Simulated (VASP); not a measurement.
# LaBi (CsCl type) (Pm-3m) in VASP: further runs

Runs on LaBi (CsCl type). Level: PBEsol. Tasks: single point, relaxation of cell and atoms.

Everything below comes from runs of VASP 6.6.1. Logs are shortened: lines on timing, memory, paths and dates and some standing lists are left out, and cuts for length are marked.

## Step 1: The cell of the first run

Symmetry: Pm-3m, No. 221, cubic system. Conventional cell: a = 3.615 Å, b = 3.615 Å, c = 3.615 Å, α = 90.00°, β = 90.00°, γ = 90.00°. Within 4.1 Å of La (site symmetry m-3m) lie 8 Bi at 3.13 Å and 6 La at 3.61 Å. Bi (site symmetry m-3m) has 8 La at 3.13 Å and 6 Bi at 3.61 Å within 4.1 Å.

## Step 2: Single point, PBEsol

The input, INCAR:

```
SYSTEM = LaBi
PREC = Accurate
ENCUT = 520
EDIFF = 1E-6
ISMEAR = -1
SIGMA = 0.08
LREAL = .FALSE.
LASPH = .TRUE.
NELM = 80
ALGO = Normal
ISIF = 2
LWAVE = .FALSE.
LCHARG = .FALSE.
GGA = PS
NBANDS = 20
```

The input, KPOINTS:

```
Automatic mesh
0
G
  11 11 11
  0 0 0
```

The input, POSCAR:

```
LaBi
1.0
    3.6145088302      0.0000000000      0.0000000000
    0.0000000000      3.6145088302      0.0000000000
    0.0000000000      0.0000000000      3.6145088302
La Bi
1 1
Direct
    0.0000000000      0.0000000000      0.0000000000
    0.5000000000      0.5000000000      0.5000000000
```

Potentials or basis: VASP PAW PBE potentials, release 64 (La, Bi_d).

Command:

```
$ cat potpaw_PBE.64/La/POTCAR potpaw_PBE.64/Bi_d/POTCAR > POTCAR
$ mpirun -np 1 vasp_std > vasp.out
```

OUTCAR:

```text
SYSTEM = LaBi
   PREC = Accurate
   ENCUT = 520
   EDIFF = 1E-6
   ISMEAR = -1
   LREAL = .FALSE.
   LASPH = .TRUE.
   NELM = 80
   ISIF = 2
   GGA = PS

 ion  position               nearest neighbor table
   1  0.000  0.000  0.000-   2 3.13   2 3.13   2 3.13   2 3.13   2 3.13   2 3.13   2 3.13   2 3.13

   2  0.500  0.500  0.500-   1 3.13   1 3.13   1 3.13   1 3.13   1 3.13   1 3.13   1 3.13   1 3.13

  LATTYP: Found a simple cubic cell.
 ALAT       =     3.6145088302

  Lattice vectors:

 A1 = (   3.6145088302,   0.0000000000,   0.0000000000)
 A2 = (   0.0000000000,   3.6145088302,   0.0000000000)
 A3 = (   0.0000000000,   0.0000000000,   3.6145088302)

Analysis of symmetry for initial positions (statically):
=====================================================================
 Subroutine PRICEL returns:
 Original cell was already a primitive cell.

 Routine SETGRP: Setting up the symmetry group for a
 simple cubic supercell.

 Subroutine GETGRP returns: Found 48 space group operations
 (whereof 48 operations were pure point group operations)
 out of a pool of 48 trial point group operations.

The static configuration has the point symmetry O_h .

Analysis of symmetry for dynamics (positions and initial velocities):
=====================================================================
 Subroutine PRICEL returns:
 Original cell was already a primitive cell.

 Routine SETGRP: Setting up the symmetry group for a
 simple cubic supercell.

 Subroutine GETGRP returns: Found 48 space group operations
 (whereof 48 operations were pure point group operations)
 out of a pool of 48 trial point group operations.

The dynamic configuration has the point symmetry O_h .

 Subroutine INISYM returns: Found 48 space group operations
 (whereof 48 operations are pure point group operations),
 and found     1 'primitive' translations

----------------------------------------------------------------------------------------

                                     Primitive cell

  volume of cell :      47.2224

  direct lattice vectors                    reciprocal lattice vectors
     3.614508830  0.000000000  0.000000000     0.276662763  0.000000000  0.000000000
     0.000000000  3.614508830  0.000000000     0.000000000  0.276662763  0.000000000
     0.000000000  0.000000000  3.614508830     0.000000000  0.000000000  0.276662763

  length of vectors
     3.614508830  3.614508830  3.614508830     0.276662763  0.276662763  0.276662763

  position of ions in fractional coordinates (direct lattice)
     0.000000000  0.000000000  0.000000000
     0.500000000  0.500000000  0.500000000

  ion indices of the primitive-cell ions
   primitive index   ion index
                 1           1
                 2           2

----------------------------------------------------------------------------------------

 KPOINTS: Automatic mesh

Automatic generation of k-mesh.
 Grid dimensions read from file:
 generate k-points for:   11   11   11

 Generating k-lattice:

  Cartesian coordinates                     Fractional coordinates (reciprocal lattice)
     0.025151160  0.000000000  0.000000000     0.090909091  0.000000000  0.000000000
     0.000000000  0.025151160  0.000000000     0.000000000  0.090909091  0.000000000
     0.000000000  0.000000000  0.025151160     0.000000000  0.000000000  0.090909091

  Length of vectors
     0.025151160  0.025151160  0.025151160

  Shift w.r.t. Gamma in fractional coordinates (k-lattice)
     0.000000000  0.000000000  0.000000000

 Subroutine IBZKPT returns following result:
 ===========================================

 Found     56 irreducible k-points:

 Following reciprocal coordinates:
            Coordinates               Weight
  0.000000  0.000000  0.000000      1.000000
  0.090909  0.000000  0.000000      6.000000
  0.181818  0.000000  0.000000      6.000000
  0.272727  0.000000  0.000000      6.000000
  0.363636  0.000000  0.000000      6.000000
  0.454545  0.000000  0.000000      6.000000
[... 16 lines left out ...]
  0.181818  0.090909  0.090909     24.000000
  0.272727  0.090909  0.090909     24.000000
 [... further k-points ...]
   k-points           NKPTS =     56   k-points in BZ     NKDIM =     56   number of bands    NBANDS=     20
   number of dos      NEDOS =    301   number of ions     NIONS =      2
   total plane-waves  NPLWV =  21952
   dimension x,y,z NGX =    28 NGY =   28 NGZ =   28
   dimension x,y,z NGXF=    56 NGYF=   56 NGZF=   56
   ions per type =               1   1
   NGX,Y,Z   is equivalent  to a cutoff of  12.88, 12.88, 12.88 a.u.
   NGXF,Y,Z  is equivalent  to a cutoff of  25.76, 25.76, 25.76 a.u.
 SYSTEM =  LaBi
   PREC   = accura    normal or accurate (medium, high low for compatibility)
   ISTART =      0    job   : 0-new  1-cont  2-samecut
   ICHARG =      2    charge: 1-file 2-atom 10-const
   ISPIN  =      1    spin polarized calculation?
   LNONCOLLINEAR =      F non collinear calculations
   LSORBIT =      F    spin-orbit coupling
   LASPH  =      T    aspherical Exc in radial PAW
   ENCUT  =  520.0 eV  38.22 Ry    6.18 a.u.   6.72  6.72  6.72*2*pi/ulx,y,z
   NELM   =     80;   NELMIN=  2; NELMDL= -5     # of ELM steps
   EDIFF  = 0.1E-05   stopping-criterion for ELM
   LREAL  =      F    real-space projection
[... 7 lines left out ...]
   TEBEG  =    0.0;   TEEND  =   0.0 temperature during run
   PSTRESS=    0.0 pullay stress
   NELECT =      26.0000    total number of electrons
   NUPDOWN=      -1.0000    fix difference up-down
   EMIN   =  10.00;   EMAX   =-10.00  energy-range for DOS
   EFERMI =   0.00;   METHOD = LEGACY
   ISMEAR =    -1;   SIGMA  =   0.08  broadening in eV -4-tet -1-fermi 0-gaus
   EFERMI_NEDOS =   21; number of points for ismear=-14 and -15
   IALGO  =     38    algorithm
   IMIX   =      4    mixing-type and parameters
     AMIX     =   0.40;   BMIX     =  1.00
     AMIX_MAG =   1.60;   BMIX_MAG =  1.00
  volume/ion in A,a.u.               =      23.61       159.34
  Fermi-wavevector in a.u.,A,eV,Ry     =   1.341786  2.535608 24.495796  1.800390
  Thomas-Fermi vector in A             =   2.469992
   LORBIT       =      0    0 simple, 1 ext, 2 COOP (PROOUT), +10 PAW based schemes
   GGA     = PS    functional components
   LHFCALC =     F    Hartree Fock is set to
   AEXX    =    0.0000 exact exchange contribution
   IVDW    =     0    specifies the selected vdW correction
   LEPSILON=     F    determine dielectric tensor
   LRPA    =     F    only Hartree local field effects (RPA)
 non-spin polarized calculation
  energy-cutoff  :      520.00
  volume of cell :       47.22
 maximum number of plane-waves:      1309
 NGX is ok and might be reduce to    28
   NGX = 13   NGY = 13   NGZ = 13

 number of electron      25.9999989 magnetization

 Free energy of the ion-electron system (eV)
  ---------------------------------------------------
  ext. energy  EPLUGINS =         0.00000000
  ---------------------------------------------------
  free energy    TOTEN  =       -10.26803877 eV

  energy without entropy =      -10.22297930  energy(sigma->0) =      -10.24550903

 E-fermi :  12.0826     XC(G=0): -11.7431

 val. band max:       12.0782803656   @ k =   0.3636   0.1818   0.0000
 cond. band min:      12.1092298634   @ k =   0.2727   0.1818   0.0000
 fundamental gap:      0.0309494978
 Fermi energy:        12.0826233511

 k-point     1 :       0.0000    0.0000    0.0000
  band No.  band energies     occupation
      1     -20.1553      2.00000
      2     -10.2057      2.00000
      3     -10.2057      2.00000
      4     -10.1322      2.00000
      5     -10.1322      2.00000
      6     -10.1322      2.00000
[... 12 lines left out ...]
     19      15.1050      0.00000
     20      16.3761      0.00000

 k-point     2 :       0.0909    0.0000    0.0000
  band No.  band energies     occupation
      1     -20.1448      2.00000
      2     -10.2050      2.00000
      3     -10.1968      2.00000
      4     -10.1380      2.00000
      5     -10.1380      2.00000
      6     -10.1318      2.00000
[... 12 lines left out ...]
     19      15.1007      0.00000
     20      15.9349      0.00000

 k-point     3 :       0.1818    0.0000    0.0000
  band No.  band energies     occupation
      1     -20.1164      2.00000
      2     -10.2031      2.00000
      3     -10.1731      2.00000
      4     -10.1537      2.00000
      5     -10.1537      2.00000
      6     -10.1307      2.00000
[... 12 lines left out ...]
     19      15.0892      0.00000
     20      15.5972      0.00000

 k-point     4 :       0.2727    0.0000    0.0000
  band No.  band energies     occupation
      1     -20.0789      2.00000
      2     -10.2006      2.00000
      3     -10.1740      2.00000
      4     -10.1740      2.00000
      5     -10.1425      2.00000
      6     -10.1293      2.00000
[... 12 lines left out ...]
     19      15.0744      0.00000
     20      15.4476      0.00000

 k-point     5 :       0.3636    0.0000    0.0000
  band No.  band energies     occupation
      1     -20.0438      2.00000
      2     -10.1983      2.00000
      3     -10.1924      2.00000
      4     -10.1924      2.00000
      5     -10.1280      2.00000
      6     -10.1151      2.00000
[... 12 lines left out ...]
     19      15.0609      0.00000
     20      15.3907      0.00000

 k-point     6 :       0.4545    0.0000    0.0000
  band No.  band energies     occupation
      1     -20.0227      2.00000
      2     -10.2033      2.00000
      3     -10.2033      2.00000
      4     -10.1969      2.00000
      5     -10.1272      2.00000
      6     -10.0990      2.00000
[... 12 lines left out ...]
     19      15.0530      0.00000
     20      15.3737      0.00000

 k-point     7 :       0.0909    0.0909    0.0000
  band No.  band energies     occupation
      1     -20.1345      2.00000
      2     -10.2002      2.00000
      3     -10.1918      2.00000
      4     -10.1433      2.00000
      5     -10.1396      2.00000
      6     -10.1353      2.00000
[... 12 lines left out ...]
     19      15.0960      0.00000
     20      15.7547      0.00000
[... 277 lines left out ...]
 k-point    20 :       0.4545    0.3636    0.0000
  band No.  band energies     occupation
      1     -19.9352      2.00000
      2     -10.1791      2.00000
      3     -10.1765      2.00000
      4     -10.1643      2.00000
      5     -10.1456      2.00000
      6     -10.0306      2.00000
[... 12 lines left out ...]
     19      15.1529      0.00000
     20      15.2642      0.00000

 k-point    21 :       0.4545    0.4545    0.0000
  band No.  band energies     occupation
      1     -19.9188      2.00000
      2     -10.1731      2.00000
      3     -10.1719      2.00000
      4     -10.1707      2.00000
      5     -10.1402      2.00000
      6     -10.0141      2.00000
[... 12 lines left out ...]
     19      15.2420      0.00000
     20      15.2479      0.00000

 k-point    22 :       0.0909    0.0909    0.0909
  band No.  band energies     occupation
      1     -20.1243      2.00000
      2     -10.1912      2.00000
      3     -10.1912      2.00000
      4     -10.1451      2.00000
      5     -10.1413      2.00000
      6     -10.1413      2.00000
[... 12 lines left out ...]
     19      15.0883      0.00000
     20      15.6066      0.00000

 k-point    23 :       0.1818    0.0909    0.0909
  band No.  band energies     occupation
      1     -20.0968      2.00000
      2     -10.1895      2.00000
      3     -10.1673      2.00000
      4     -10.1574      2.00000
      5     -10.1553      2.00000
      6     -10.1401      2.00000
[... 12 lines left out ...]
     19      15.0704      0.00000
     20      15.4852      0.00000

 k-point    24 :       0.2727    0.0909    0.0909
  band No.  band energies     occupation
      1     -20.0604      2.00000
      2     -10.1883      2.00000
      3     -10.1772      2.00000
      4     -10.1700      2.00000
      5     -10.1395      2.00000
      6     -10.1337      2.00000
[... 12 lines left out ...]
     19      15.0511      0.00000
     20      15.4021      0.00000

 [... further k-points ...]

------------------------ aborting loop because EDIFF is reached ----------------------------------------

  FORCE on cell =-STRESS in cart. coord.  units (eV):
  Direction    XX          YY          ZZ          XY          YZ          ZX
  --------------------------------------------------------------------------------------
  -------------------------------------------------------------------------------------
  Total        8.5363815      8.5363815      8.5363815      0.0000000      0.0000000     -0.0000000
  in kB      289.6253197    289.6253197    289.6253197      0.0000000      0.0000000     -0.0000000
  external PRESSURE =     289.6253197 kB  Pullay stress =       0.0000000 kB

 VOLUME and BASIS-vectors are now :
 -----------------------------------------------------------------------------
  energy-cutoff  :      520.00
  volume of cell :       47.22
      direct lattice vectors                 reciprocal lattice vectors
     3.614508830  0.000000000  0.000000000     0.276662763  0.000000000  0.000000000
     0.000000000  3.614508830  0.000000000     0.000000000  0.276662763  0.000000000
     0.000000000  0.000000000  3.614508830     0.000000000  0.000000000  0.276662763

 POSITION                                       TOTAL-FORCE (eV/Angst)
 -----------------------------------------------------------------------------------
      0.00000      0.00000      0.00000         0.000000      0.000000      0.000000
      1.80725      1.80725      1.80725         0.000000      0.000000      0.000000
 -----------------------------------------------------------------------------------
    total drift:                                0.000000      0.000000      0.000000

  FREE ENERGIE OF THE ION-ELECTRON SYSTEM (eV)
  ---------------------------------------------------
  free  energy   TOTEN  =       -10.2680387678 eV

  energy  without entropy=      -10.2229792976  energy(sigma->0) =      -10.24550903
```

It took 26 s on 1 thread of Intel Xeon 6975P-C (Granite Rapids), shared host; peak memory 0.21 GiB.

Results:

```
Free energy            : -10.2680 eV
Pressure               : 29.0 GPa
Band gap on the k mesh : zero (bands 13 and 14 overlap by 1.60 eV)
```

Caveat: the cell stands under pressure; the PAW data sets were made with another functional, which shifts forces and pressure a little; spin-orbit coupling is left out, which moves the levels of the heavy elements.

## Step 3: Single point, PBEsol

The input, INCAR:

```
PREC = Accurate ; ENCUT = 520
EDIFF = 1E-6 ; ISMEAR = -1
SIGMA = 0.08 ; LREAL = False
LASPH = True ; NELM = 80
ALGO = Normal ; ISIF = 2
LWAVE = False ; LCHARG = False
GGA = PS ; NBANDS = 20
```

The input, KPOINTS:

```
regular mesh
0
Gamma
  11 11 11
```

The input, POSCAR:

```
LaBi
1.0
    3.6149771903      0.0000000000      0.0000000000
    0.0000000000      3.6149771903      0.0000000000
    0.0000000000      0.0000000000      3.6149771903
La Bi
1 1
Direct
    0.0000000000      0.0000000000      0.0000000000
    0.5000000000      0.5000000000      0.5000000000
```

Potentials or basis: VASP PAW PBE potentials, release 64 (La, Bi_d).

Command:

```
$ cat potpaw_PBE.64/La/POTCAR potpaw_PBE.64/Bi_d/POTCAR > POTCAR
$ mpirun -np 1 vasp_std > vasp.out
```

Run time: 25 s. Hardware: 1 thread of Intel Xeon 6975P-C (Granite Rapids), shared host; peak memory 0.21 GiB.

The run converged. Its results:

```
Free energy            : -10.2714 eV
Pressure               : 28.9 GPa
Band gap on the k mesh : zero (bands 13 and 14 overlap by 1.60 eV)
```

Levels at points of the mesh, in eV from the Fermi level:
```csv
k point,band 11,band 12,band 13,band 14,band 15,band 16
"(0.00, 0.00, 0.00)",-1.23,-1.23,0.88,0.88,0.88,2.61
```

Caveat: the cell stands under pressure; the PAW data sets were made with another functional, which shifts forces and pressure a little; spin-orbit coupling is left out, which moves the levels of the heavy elements.

## Step 4: Relaxation of cell and atoms, PBEsol, target pressure 29 GPa, at which the enthalpy is minimised

The input, INCAR:

```
SYSTEM = LaBi
PREC     = Accurate       ! precision mode
ENCUT    = 600            ! plane-wave cutoff, eV
EDIFF    = 1E-7           ! SCF threshold, eV
ISMEAR   = -1             ! smearing method
SIGMA    = 0.08           ! smearing width, eV
LREAL    = .FALSE.        ! projectors in reciprocal space
LASPH    = .TRUE.         ! aspherical terms in the spheres
NELM     = 100            ! most SCF steps
ALGO     = Normal         ! electronic algorithm
ISIF     = 3              ! what is computed and relaxed
LWAVE    = .FALSE.        ! write WAVECAR
LCHARG   = .FALSE.        ! write CHGCAR
GGA      = PS             ! functional
IBRION   = 2              ! ionic algorithm
NSW      = 32             ! ionic steps
EDIFFG   = -0.005         ! ionic threshold
PSTRESS  = 290.0
```

The input, KPOINTS:

```
Automatic mesh
0
G
  11 11 11
  0 0 0
```

The input, POSCAR:

```
LaBi
1.0
    3.6145088302      0.0000000000      0.0000000000
    0.0000000000      3.6145088302      0.0000000000
    0.0000000000      0.0000000000      3.6145088302
La Bi
1 1
Direct
    0.0000000000      0.0000000000      0.0000000000
    0.5000000000      0.5000000000      0.5000000000
```

Potentials or basis: VASP PAW PBE potentials, release 64 (La, Bi_d).

Command:

```
$ cat potpaw_PBE.64/La/POTCAR potpaw_PBE.64/Bi_d/POTCAR > POTCAR
$ mpirun -np 1 vasp_std > vasp.out
```

OUTCAR:

```text
SYSTEM = LaBi
   PREC = Accurate
   ENCUT = 600
   EDIFF = 1E-7
   ISMEAR = -1
   LREAL = .FALSE.
   LASPH = .TRUE.
   NELM = 100
   ISIF = 3
   GGA = PS
   IBRION = 2
   NSW = 32
   EDIFFG = -0.005
   PSTRESS = 290.0

 ion  position               nearest neighbor table
   1  0.000  0.000  0.000-   2 3.13   2 3.13   2 3.13   2 3.13   2 3.13   2 3.13   2 3.13   2 3.13

   2  0.500  0.500  0.500-   1 3.13   1 3.13   1 3.13   1 3.13   1 3.13   1 3.13   1 3.13   1 3.13

  LATTYP: Found a simple cubic cell.
[... 673 lines left out ...]

  FORCE on cell =-STRESS in cart. coord.  units (eV):
  Direction    XX          YY          ZZ          XY          YZ          ZX
  --------------------------------------------------------------------------------------
  -------------------------------------------------------------------------------------
  Total        8.5498090      8.5498090      8.5498090     -0.0000000      0.0000000      0.0000000
  in kB      290.0808925    290.0808925    290.0808925     -0.0000000      0.0000000      0.0000000
  external PRESSURE =       0.0808925 kB  Pullay stress =     290.0000000 kB

 VOLUME and BASIS-vectors are now :
 -----------------------------------------------------------------------------
  energy-cutoff  :      600.00
  volume of cell :       47.22
      direct lattice vectors                 reciprocal lattice vectors
     3.614508830  0.000000000  0.000000000     0.276662763  0.000000000  0.000000000
     0.000000000  3.614508830  0.000000000     0.000000000  0.276662763  0.000000000
     0.000000000  0.000000000  3.614508830     0.000000000  0.000000000  0.276662763

 POSITION                                       TOTAL-FORCE (eV/Angst)
 -----------------------------------------------------------------------------------
      0.00000      0.00000      0.00000         0.000000      0.000000      0.000000
      1.80725      1.80725      1.80725         0.000000      0.000000      0.000000
 -----------------------------------------------------------------------------------
    total drift:                                0.000000      0.000000      0.000000

  FREE ENERGIE OF THE ION-ELECTRON SYSTEM (eV)
  ---------------------------------------------------
  free  energy   TOTEN  =       -10.2685647489 eV

  energy  without entropy=      -10.2235028755  energy(sigma->0) =      -10.24603381

  enthalpy is  TOTEN    =        -1.7211400058 eV   P V=        8.5474247431

 reached required accuracy - stopping structural energy minimisation
```

It took 31 s on 1 thread of Intel Xeon 6975P-C (Granite Rapids), shared host; peak memory 0.23 GiB.

What came out:

```yaml
Free_energy: -10.2686 eV
Pressure_after_relaxing: 29.0 GPa
Band_gap_on_the_k_mesh: zero (bands 13 and 14 overlap by 1.60 eV)
```

Final structure:
```xyz
2
Lattice="3.6145 0.0000 0.0000 0.0000 3.6145 0.0000 0.0000 0.0000 3.6145" Properties=species:S:1:pos:R:3 pbc="T T T"
La    0.0000    0.0000    0.0000
Bi    1.8073    1.8073    1.8073
```

Caveat: the relaxation stopped at its first step, so nothing moved; the cell is relaxed towards a set pressure, so the run minimises the enthalpy, not the energy; the PAW data sets were made with another functional, which shifts forces and pressure a little; spin-orbit coupling is left out, which moves the levels of the heavy elements.

The gap in the log of VASP goes by the Fermi energy; the results here count the filled bands.